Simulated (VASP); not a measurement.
```
! title: NbC/WSe2/NbC: a layered stack
! method: PBE, no spin polarisation; plane waves and PAW (Nb_pv, C, Se, W) (and 1 further level or step)
! program: VASP 6.6.1
! settings of one run: PAW datasets (Nb_pv, C, Se, W), PAW release PBE 64, 9×9×1 k-mesh, ENCUT 400 eV, ISMEAR -1, SIGMA 0.1 eV
! notes: Values taken over the cell’s volume include its vacuum. Semilocal band edges put the ionisation potential too low and the gap too small. Spin-orbit coupling is left out, which matters for the heavy elements here. The cell in the plane was kept as given and was not relaxed here.
! ionisation potential of the clean slab: 4.45 eV
! ionisation potential of the lower face: 4.45 eV
CELL_PARAMETERS angstrom
3.18200 0.00000 0.00000
-1.59100 2.75569 0.00000
0.00000 0.00000 39.45420
ATOMIC_POSITIONS crystal
Nb 0.33333 0.66667 0.20585
Nb 0.00000 0.00000 0.27147
Nb 0.00000 0.00000 0.72757
Nb 0.66667 0.33333 0.79308
C 0.66667 0.33333 0.23167
C 0.33333 0.66667 0.29665
C 0.66667 0.33333 0.70199
C 0.33333 0.66667 0.76705
Se 0.66667 0.33333 0.36988
Se 0.66667 0.33333 0.45769
Se 0.33333 0.66667 0.54381
Se 0.33333 0.66667 0.63175
W 0.33333 0.66667 0.41388
W 0.00000 0.00000 0.58765
```

Measured cost of this study's runs, whether or not they are used above (VASP, PBE, Nb2WC2Se2, 14 atoms, k-mesh 9×9×1, cutoff 400 eV), all on 4 MPI ranks of Intel Xeon Platinum 8488C (Sapphire Rapids), shared host:

| run | wall time |
| --- | --- |
| relaxation of atoms | 11 min |
| SCF and DOS | 2.9 min |

[Lines on the potential files, build, host, timing and source positions are cut from VASP's logs without a mark.]

[Logs are printed without paths, hosts, clocks, repeated set-up lines and the standing remarks that a program may print on its own settings, such as how far it seeks lower states.]

[Hosts, paths, dates, database ids (printed as entryN), source tags and the programs' standing remarks are cut or masked in the printed files.]

[Runs that stopped without an error message from VASP are left out.]

[In band tables of VASP the shares of atoms and orbitals are scaled to a sum of 1 inside the atoms' spheres.]
